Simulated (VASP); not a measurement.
```yaml
crystal:
  lattice:
    - [0.00000, 3.26768, 3.26768]
    - [3.26768, 0.00000, 3.26768]
    - [3.26768, 3.26768, 0.00000]
  atoms:
    - { symbol: Te, position: [0.50000, 0.50000, 0.50000] }
    - { symbol: Pb, position: [0.00000, 0.00000, 0.00000] }
```

All values below come from r2SCAN meta-GGA with spin-orbit coupling, VASP's PBE PAW potentials (set 64) (plane waves; VASP). Settings: 400 eV cut-off, 6×6×6 Γ-centred mesh, Gaussian smearing of 0.050 eV, potentials Te Pb_d.

### Question
The job: PbTe (rock salt), 2 atoms, r2SCAN+SOC, static run, 400 eV, 6×6×6 Γ-centred mesh, plus bands along Γ–X–U|K–Γ–L–W–X with 8 k-points per segment. Roughly how much core time does it take on a busy server core?

### Answer
About 7 core-minutes (one run on a shared machine, a rough figure). This includes the band path. The mesh had 16 irreducible k-points, and the run had 28 bands, up to 2606 plane-wave coefficients per band (both spinor components counted) and 19 electronic steps.

The compound is PbTe in the rock salt structure. It was relaxed first.
